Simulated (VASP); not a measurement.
# YP (P-6m2) in VASP: further runs

The runs below take YP through single point, relaxation of cell and atoms, with PBE, r2SCAN.

Everything below comes from runs of VASP 6.6.1. Logs are shortened: lines on timing, memory, paths and dates and some standing lists are left out, and cuts for length are marked.

## (1) The cell of the first run

The structure is hexagonal, space group P-6m2 (No. 187). Conventional cell: a = 3.915 Å, b = 3.915 Å, c = 3.551 Å, α = 90.00°, β = 90.00°, γ = 120.00°. Y (site symmetry -6m2) has 6 P at 2.87 Å and 8 Y at 3.55 to 3.91 Å within 4.0 Å. Within 4.0 Å of P (site symmetry -6m2) lie 6 Y at 2.87 Å and 8 P at 3.55 to 3.91 Å.

## (2) Single point, PBE

INCAR

```
SYSTEM = YP
PREC = Accurate ; ENCUT = 500
EDIFF = 1E-6 ; ISMEAR = 0
SIGMA = 0.05 ; LREAL = .FALSE.
LASPH = .TRUE. ; NELM = 120
ALGO = Normal ; ISIF = 2
LWAVE = .FALSE. ; LCHARG = .TRUE.
GGA = PE ; LELF = .TRUE.
LVHAR = .TRUE. ; NBANDS = 15
GGA_COMPAT = .FALSE.
```

KPOINTS

```
Automatic mesh
0
G
  6 6 6
  0 0 0
```

POSCAR

```
YP
1.0
    3.9145868955      0.0000000000      0.0000000000
   -1.9572934478      3.3901316968      0.0000000000
    0.0000000000      0.0000000000      3.5510575042
Y P
1 1
Direct
    0.0000000000      0.0000000000      0.0000000000
    0.6666666667      0.3333333333      0.5000000000
```

Potentials or basis: VASP PAW PBE potentials, release 64 (Y_sv, P).

Command:

```bash
cat potpaw_PBE.64/Y_sv/POTCAR potpaw_PBE.64/P/POTCAR > POTCAR
mpirun -np 1 vasp_std > vasp.out
```

OUTCAR:

```text
SYSTEM = YP
   PREC = Accurate
   ENCUT = 500
   EDIFF = 1E-6
   ISMEAR = 0
   LREAL = .FALSE.
   LASPH = .TRUE.
   NELM = 120
   ISIF = 2
   GGA = PE

 ion  position               nearest neighbor table
   1  0.000  0.000  0.000-   2 2.87   2 2.87   2 2.87   2 2.87   2 2.87   2 2.87
   2  0.667  0.333  0.500-   1 2.87   1 2.87   1 2.87   1 2.87   1 2.87   1 2.87

  LATTYP: Found a hexagonal cell.
 ALAT       =     3.9145868955
 C/A-ratio  =     0.9071346732

  Lattice vectors:

 A1 = (   3.9145868955,   0.0000000000,   0.0000000000)
 A2 = (  -1.9572934478,   3.3901316968,   0.0000000000)
 A3 = (   0.0000000000,   0.0000000000,   3.5510575042)

Analysis of symmetry for initial positions (statically):
=====================================================================
 Subroutine PRICEL returns:
 Original cell was already a primitive cell.

 Routine SETGRP: Setting up the symmetry group for a
 hexagonal supercell.

 Subroutine GETGRP returns: Found 12 space group operations
 (whereof 12 operations were pure point group operations)
 out of a pool of 24 trial point group operations.

The static configuration has the point symmetry D_3h.

Analysis of symmetry for dynamics (positions and initial velocities):
=====================================================================
 Subroutine PRICEL returns:
 Original cell was already a primitive cell.

 Routine SETGRP: Setting up the symmetry group for a
 hexagonal supercell.

 Subroutine GETGRP returns: Found 12 space group operations
 (whereof 12 operations were pure point group operations)
 out of a pool of 24 trial point group operations.

The dynamic configuration has the point symmetry D_3h.

 Subroutine INISYM returns: Found 12 space group operations
 (whereof 12 operations are pure point group operations),
 and found     1 'primitive' translations

----------------------------------------------------------------------------------------

                                     Primitive cell

  volume of cell :      47.1260

  direct lattice vectors                    reciprocal lattice vectors
     3.914586895  0.000000000  0.000000000     0.255454797  0.147486896  0.000000000
    -1.957293448  3.390131697  0.000000000     0.000000000  0.294973791  0.000000000
     0.000000000  0.000000000  3.551057504     0.000000000  0.000000000  0.281606254

  length of vectors
     3.914586895  3.914586896  3.551057504     0.294973791  0.294973791  0.281606254

  position of ions in fractional coordinates (direct lattice)
     0.000000000  0.000000000  0.000000000
     0.666666667  0.333333333  0.500000000

  ion indices of the primitive-cell ions
   primitive index   ion index
                 1           1
                 2           2

----------------------------------------------------------------------------------------

 KPOINTS: Automatic mesh

Automatic generation of k-mesh.
 Grid dimensions read from file:
 generate k-points for:    6    6    6

 Generating k-lattice:

  Cartesian coordinates                     Fractional coordinates (reciprocal lattice)
     0.042575799  0.024581149  0.000000000     0.166666667 -0.000000000  0.000000000
     0.000000000  0.049162299  0.000000000     0.000000000  0.166666667  0.000000000
     0.000000000  0.000000000  0.046934376     0.000000000  0.000000000  0.166666667

  Length of vectors
     0.049162299  0.049162299  0.046934376

  Shift w.r.t. Gamma in fractional coordinates (k-lattice)
     0.000000000  0.000000000  0.000000000

 Subroutine IBZKPT returns following result:
 ===========================================

 Found     28 irreducible k-points:

 Following reciprocal coordinates:
            Coordinates               Weight
  0.000000  0.000000  0.000000      1.000000
  0.166667  0.000000  0.000000      6.000000
  0.333333  0.000000  0.000000      6.000000
  0.500000  0.000000  0.000000      3.000000
  0.166667  0.166667  0.000000      6.000000
  0.333333  0.166667  0.000000     12.000000
[... 16 lines left out ...]
  0.166667  0.000000  0.500000      6.000000
  0.333333  0.000000  0.500000      6.000000
 [... further k-points ...]
   k-points           NKPTS =     28   k-points in BZ     NKDIM =     28   number of bands    NBANDS=     15
   number of dos      NEDOS =    301   number of ions     NIONS =      2
   total plane-waves  NPLWV =  25200
   dimension x,y,z NGX =    30 NGY =   30 NGZ =   28
   dimension x,y,z NGXF=    60 NGYF=   60 NGZF=   56
   ions per type =               1   1
   NGX,Y,Z   is equivalent  to a cutoff of  12.74, 12.74, 13.11 a.u.
   NGXF,Y,Z  is equivalent  to a cutoff of  25.48, 25.48, 26.22 a.u.
 SYSTEM =  YP
   PREC   = accura    normal or accurate (medium, high low for compatibility)
   ISTART =      0    job   : 0-new  1-cont  2-samecut
   ICHARG =      2    charge: 1-file 2-atom 10-const
   ISPIN  =      1    spin polarized calculation?
   LNONCOLLINEAR =      F non collinear calculations
   LSORBIT =      F    spin-orbit coupling
   LASPH  =      T    aspherical Exc in radial PAW
   ENCUT  =  500.0 eV  36.75 Ry    6.06 a.u.   7.14  7.14  6.47*2*pi/ulx,y,z
   NELM   =    120;   NELMIN=  2; NELMDL= -5     # of ELM steps
   EDIFF  = 0.1E-05   stopping-criterion for ELM
   LREAL  =      F    real-space projection
   EDIFFG = 0.1E-04   stopping-criterion for IOM
   NSW    =      0    number of steps for IOM
   IBRION =     -1    ionic relax: 0-MD 1-quasi-New 2-CG
   NFREE  =      0    steps in history (QN), initial steepest desc. (CG)
   ISIF   =      2    stress and relaxation
   ISYM   =      2    0-nonsym 1-usesym 2-fastsym
   POTIM  = 0.5000    time-step for ionic-motion
   TEBEG  =    0.0;   TEEND  =   0.0 temperature during run
   PSTRESS=    0.0 pullay stress
   NELECT =      16.0000    total number of electrons
   NUPDOWN=      -1.0000    fix difference up-down
   EMIN   =  10.00;   EMAX   =-10.00  energy-range for DOS
   EFERMI =   0.00;   METHOD = LEGACY
   ISMEAR =     0;   SIGMA  =   0.05  broadening in eV -4-tet -1-fermi 0-gaus
   EFERMI_NEDOS =   21; number of points for ismear=-14 and -15
   IALGO  =     38    algorithm
   IMIX   =      4    mixing-type and parameters
     AMIX     =   0.40;   BMIX     =  1.00
     AMIX_MAG =   1.60;   BMIX_MAG =  1.00
  volume/ion in A,a.u.               =      23.56       159.01
  Fermi-wavevector in a.u.,A,eV,Ry     =   1.142075  2.158209 17.746570  1.304336
  Thomas-Fermi vector in A             =   2.278774
   LORBIT       =      0    0 simple, 1 ext, 2 COOP (PROOUT), +10 PAW based schemes
   GGA     = PE    functional components
   LHFCALC =     F    Hartree Fock is set to
   AEXX    =    0.0000 exact exchange contribution
   IVDW    =     0    specifies the selected vdW correction
   LEPSILON=     F    determine dielectric tensor
   LRPA    =     F    only Hartree local field effects (RPA)
 non-spin polarized calculation
 Gauss-broadening in eV      SIGMA  =   0.05
  energy-cutoff  :      500.00
  volume of cell :       47.13
 maximum number of plane-waves:      1212
 NGX is ok and might be reduce to    30
   NGX = 15   NGY = 15   NGZ = 13

 number of electron      16.0000001 magnetization

 Free energy of the ion-electron system (eV)
  ---------------------------------------------------
  ext. energy  EPLUGINS =         0.00000000
  ---------------------------------------------------
  free energy    TOTEN  =       -14.44642809 eV

  energy without entropy =      -14.44534758  energy(sigma->0) =      -14.44588783

 E-fermi :   4.5242     XC(G=0):  -9.8820

 val. band max:        4.3657745245   @ k =   0.5000   0.0000   0.0000
 cond. band min:       4.5310244996   @ k =   0.1667   0.0000   0.0000
 fundamental gap:      0.1652499751
 Fermi energy:         4.5241680456

 k-point     1 :       0.0000    0.0000    0.0000
  band No.  band energies     occupation
      1     -37.9715      2.00000
      2     -17.9351      2.00000
      3     -17.9351      2.00000
      4     -17.7467      2.00000
      5      -5.9906      2.00000
      6       3.2334      2.00000
      7       3.2334      2.00000
      8       4.2510      2.00000
      9       4.9529      0.00000
     10       7.5997      0.00000
     11       8.4923      0.00000
     12       8.4923      0.00000
     13       9.1159      0.00000
     14       9.1159      0.00000
     15      12.7152      0.00000

 k-point     2 :       0.1667    0.0000    0.0000
  band No.  band energies     occupation
      1     -37.9676      2.00000
      2     -17.9957      2.00000
      3     -17.9482      2.00000
      4     -17.7395      2.00000
      5      -5.7229      2.00000
      6       2.2826      2.00000
      7       3.3948      2.00000
      8       4.5310      0.84623
      9       4.5780      0.12775
     10       8.1338      0.00000
     11       8.3322      0.00000
     12       8.9113      0.00000
     13       8.9719      0.00000
     14       9.0381      0.00000
     15      12.5569      0.00000

 k-point     3 :       0.3333    0.0000    0.0000
  band No.  band energies     occupation
      1     -37.9598      2.00000
      2     -18.1136      2.00000
      3     -17.9742      2.00000
      4     -17.7253      2.00000
      5      -5.1219      2.00000
      6       1.0190      2.00000
      7       3.7071      2.00000
      8       4.0286      2.00000
      9       4.6029      0.02602
     10       7.8261      0.00000
     11       8.0456      0.00000
     12       8.7784      0.00000
     13       9.7680      0.00000
     14      10.3927      0.00000
     15      13.4558      0.00000

 k-point     4 :       0.5000    0.0000    0.0000
  band No.  band energies     occupation
      1     -37.9559      2.00000
      2     -18.1710      2.00000
      3     -17.9872      2.00000
      4     -17.7181      2.00000
      5      -4.7716      2.00000
      6       0.4756      2.00000
      7       3.8084      2.00000
      8       3.8535      2.00000
      9       4.3658      1.99999
     10       7.9157      0.00000
     11       8.7483      0.00000
     12       8.8384      0.00000
     13       9.9582      0.00000
     14       9.9877      0.00000
     15      12.3341      0.00000
[... 307 lines left out ...]
 k-point    22 :       0.0000    0.0000    0.5000
  band No.  band energies     occupation
      1     -37.9455      2.00000
      2     -18.1358      2.00000
      3     -17.8966      2.00000
      4     -17.8966      2.00000
      5      -4.4273      2.00000
      6      -0.1437      2.00000
      7       3.8646      2.00000
      8       3.8646      2.00000
      9       6.1316      0.00000
     10       6.1316      0.00000
     11       7.9194      0.00000
     12       7.9194      0.00000
     13       9.2618      0.00000
     14      10.4955      0.00000
     15      11.8822      0.00000

 k-point    23 :       0.1667    0.0000    0.5000
  band No.  band energies     occupation
      1     -37.9419      2.00000
      2     -18.1191      2.00000
      3     -17.9482      2.00000
      4     -17.9085      2.00000
      5      -4.4276      2.00000
      6       0.2007      2.00000
      7       3.3229      2.00000
      8       3.4539      2.00000
      9       5.5897      0.00000
     10       6.5698      0.00000
     11       7.7702      0.00000
     12       8.7653      0.00000
     13       9.7897      0.00000
     14      11.7995      0.00000
     15      12.5814      0.00000

 k-point    24 :       0.3333    0.0000    0.5000
  band No.  band energies     occupation
      1     -37.9346      2.00000
      2     -18.0855      2.00000
      3     -18.0495      2.00000
      4     -17.9321      2.00000
      5      -4.4196      2.00000
      6       0.8777      2.00000
      7       2.3550      2.00000
      8       2.8648      2.00000
      9       5.2644      0.00000
     10       7.7623      0.00000
     11       8.2046      0.00000
     12      10.1571      0.00000
     13      10.4236      0.00000
     14      11.9102      0.00000
     15      12.6792      0.00000

 [... further k-points ...]

------------------------ aborting loop because EDIFF is reached ----------------------------------------

  FORCE on cell =-STRESS in cart. coord.  units (eV):
  Direction    XX          YY          ZZ          XY          YZ          ZX
  --------------------------------------------------------------------------------------
  -------------------------------------------------------------------------------------
  Total       -0.0199235     -0.0199235     -0.0574644      0.0000000      0.0000000      0.0000000
  in kB       -0.6773530     -0.6773530     -1.9536603      0.0000000      0.0000000      0.0000000
  external PRESSURE =      -1.1027888 kB  Pullay stress =       0.0000000 kB

 VOLUME and BASIS-vectors are now :
 -----------------------------------------------------------------------------
  energy-cutoff  :      500.00
  volume of cell :       47.13
      direct lattice vectors                 reciprocal lattice vectors
     3.914586895  0.000000000  0.000000000     0.255454797  0.147486896  0.000000000
    -1.957293448  3.390131697  0.000000000     0.000000000  0.294973791  0.000000000
     0.000000000  0.000000000  3.551057504     0.000000000  0.000000000  0.281606254

 POSITION                                       TOTAL-FORCE (eV/Angst)
 -----------------------------------------------------------------------------------
      0.00000      0.00000      0.00000        -0.000000      0.000000      0.000000
      1.95729      1.13004      1.77553         0.000000     -0.000000      0.000000
 -----------------------------------------------------------------------------------
    total drift:                               -0.000000      0.000000      0.000000

  FREE ENERGIE OF THE ION-ELECTRON SYSTEM (eV)
  ---------------------------------------------------
  free  energy   TOTEN  =       -14.4464280858 eV

  energy  without entropy=      -14.4453475766  energy(sigma->0) =      -14.44588783
```

Wall time 17 s (1 thread of Intel Xeon 8481C, shared host); peak memory 0.18 GiB.

What came out:

- Free energy: -14.4464 eV
- Pressure: -0.1 GPa
- Band gap on the k mesh: zero (bands 8 and 9 overlap by 0.17 eV)

Stress tensor (GPa, compression positive):
```
-0.07  0.00  0.00
 0.00 -0.07  0.00
 0.00  0.00 -0.20
```

Caveat: semilocal functionals underestimate gaps, and a narrow one can read as zero.

(Continued in part 2 of 2.)

The gap in the log of VASP goes by the Fermi energy; the results here count the filled bands.